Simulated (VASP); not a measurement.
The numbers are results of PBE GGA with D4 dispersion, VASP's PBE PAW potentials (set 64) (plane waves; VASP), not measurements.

VASP input:

**INCAR**
```
! general
SYSTEM  = MnAs
PREC    = Accurate
ENCUT   = 520
LREAL   = .FALSE.
LASPH   = .TRUE.

! electronic loop
EDIFF   = 1E-7
NELM    = 100
ALGO    = Normal
LMAXMIX = 4

! smearing
ISMEAR  = 1
SIGMA   = 0.1

! functional
GGA     = PE
IVDW    = 13

! spin
ISPIN   = 2
MAGMOM  = 2.8 2.8 -0.1 -0.1

! ions
IBRION  = 2
NSW     = 30
ISIF    = 4
EDIFFG  = -0.01

! output
LWAVE   = .FALSE.
LCHARG  = .FALSE.
LORBIT  = 10
```

File POSCAR:
```
MnAs
1
    1.8015174418    -3.1203192856     0.0000000000
    1.8015174418     3.1203192856     0.0000000000
    0.0000000000     0.0000000000     5.4366125811
Mn As
2 2
Direct
  1.0000000000   0.0000000000   0.5000000000
  1.0000000000   0.0000000000   0.0000000000
  0.3333330000   0.6666670000   0.2500000000
  0.6666670000   0.3333330000   0.7500000000
```

### KPOINTS
```
Automatic mesh
0
Gamma
10 10 6
0 0 0
```

POTCAR, in this order: Mn_pv As (PBE.64 set). Program: vasp_std.

What will the output report for the number of irreducible k-points (NKPTS), largest plane-wave count, number of space-group operations, FFT grid (NGX, NGY, NGZ)?

| Item | Value |
|---|---|
| number of irreducible k-points (NKPTS) | 56 |
| largest plane-wave count | 1666 |
| number of space-group operations | 24 |
| FFT grid (NGX, NGY, NGZ) | 28 × 28 × 40 |

The compound is MnAs in the NiAs type structure. This run relaxes it. Symmetry was kept, so distortions that lower it aren't found.
